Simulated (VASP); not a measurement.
All values below come from vdW-DF-cx, VASP's PBE PAW potentials (set 64) (plane waves; VASP).

Input for VASP

INCAR:
```
SYSTEM=HgS
PREC=Accurate; ENCUT=520; LREAL=F
LASPH=T
EDIFF=1E-7; NELM=100; ALGO=Normal
LMAXMIX=6
ISMEAR=-5
GGA=CX; LUSE_VDW=T; AGGAC=0.0
ISIF=2
LWAVE=F; LCHARG=T; LORBIT=11
NEDOS=601
```

**KPOINTS**
```
Automatic mesh
0
Gamma
12 12 12
0 0 0
```

File POSCAR:
```
HgS
1
    0.0000000000     2.9577339118     2.9577339118
    2.9577339118     0.0000000000     2.9577339118
    2.9577339118     2.9577339118     0.0000000000
Hg S
1 1
Direct
  0.0000000000   0.0000000000   0.0000000000
  0.2500000000   0.2500000000   0.2500000000
```

POTCAR, in this order: Hg S (PBE.64 set). Program: vasp_std.

The run wrote:

File OSZICAR:
```
       N       E                     dE             d eps       ncg     rms          rms(c)
DAV:   1     0.118597408203E+03    0.11860E+03   -0.89421E+03  1904   0.125E+03
DAV:   2     0.434875754472E+01   -0.11425E+03   -0.10802E+03  2097   0.285E+02
DAV:   3    -0.837151362987E+00   -0.51859E+01   -0.51601E+01  2257   0.618E+01
DAV:   4    -0.878488583656E+00   -0.41337E-01   -0.41325E-01  2072   0.580E+00
DAV:   5    -0.879075967908E+00   -0.58738E-03   -0.58738E-03  2287   0.693E-01    0.101E+01
DAV:   6    -0.475726023992E+00    0.40335E+00   -0.87995E-01  2760   0.148E+01    0.769E+00
DAV:   7    -0.469325437322E+00    0.64006E-02   -0.16340E-01  1922   0.342E+00    0.351E+00
DAV:   8    -0.467089480498E+00    0.22360E-02   -0.19641E-02  2077   0.208E+00    0.274E-01
DAV:   9    -0.466754914446E+00    0.33457E-03   -0.29249E-03  2172   0.923E-01    0.866E-02
DAV:  10    -0.466767315132E+00   -0.12401E-04   -0.24962E-04  1967   0.215E-01    0.639E-02
DAV:  11    -0.466770270507E+00   -0.29554E-05   -0.19382E-05  2157   0.365E-02    0.693E-02
DAV:  12    -0.466775237127E+00   -0.49666E-05   -0.47551E-06  2102   0.164E-02    0.843E-02
DAV:  13    -0.466902845593E+00   -0.12761E-03   -0.38025E-04  1892   0.118E-01    0.403E-01
DAV:  14    -0.466819863655E+00    0.82982E-04   -0.68321E-05  1887   0.801E-02    0.219E-01
DAV:  15    -0.466790099076E+00    0.29765E-04   -0.69018E-05  1897   0.518E-02    0.452E-02
DAV:  16    -0.466788765714E+00    0.13334E-05   -0.32774E-06  2177   0.125E-02    0.147E-02
DAV:  17    -0.466788509839E+00    0.25587E-06   -0.78944E-07  1922   0.588E-03    0.428E-03
DAV:  18    -0.466788571102E+00   -0.61263E-07   -0.13328E-07  1490   0.328E-03
   1 F= -.46678857E+00 E0= -.46678857E+00  d E =0.000000E+00
```

**OUTCAR**
```
------------------------ aborting loop because EDIFF is reached ----------------------------------------
  FORCE on cell =-STRESS in cart. coord.  units (eV):
  Direction    XX          YY          ZZ          XY          YZ          ZX
  --------------------------------------------------------------------------------------
  Total       -0.0036081     -0.0036081     -0.0036081      0.0000000      0.0000000      0.0000000
  in kB       -0.1117061     -0.1117061     -0.1117061      0.0000000      0.0000000      0.0000000
  external PRESSURE =      -0.1117061 kB  Pullay stress =       0.0000000 kB
  volume of cell :       51.75
      direct lattice vectors                 reciprocal lattice vectors
     0.000000000  2.957733912  2.957733912    -0.169048337  0.169048337  0.169048337
     2.957733912  0.000000000  2.957733912     0.169048337 -0.169048337  0.169048337
     2.957733912  2.957733912  0.000000000     0.169048337  0.169048337 -0.169048337
  FREE ENERGIE OF THE ION-ELECTRON SYSTEM (eV)
  ---------------------------------------------------
  free  energy   TOTEN  =        -0.4667885711 eV

  energy  without entropy=       -0.4667885711  energy(sigma->0) =       -0.46678857

 total charge

# of ion       s       p       d       tot
------------------------------------------
    1        0.678   0.402   9.396  10.477
    2        1.345   2.296   0.000   3.641
--------------------------------------------------
tot          2.023   2.698   9.396  14.118
```
(Selected blocks of OUTCAR.)

For a metal the tetrahedron method with Blöchl corrections gives inexact stress and forces.

The compound is HgS in the zinc blende structure, metacinnabar; cinnabar is the stable form. It was relaxed first.
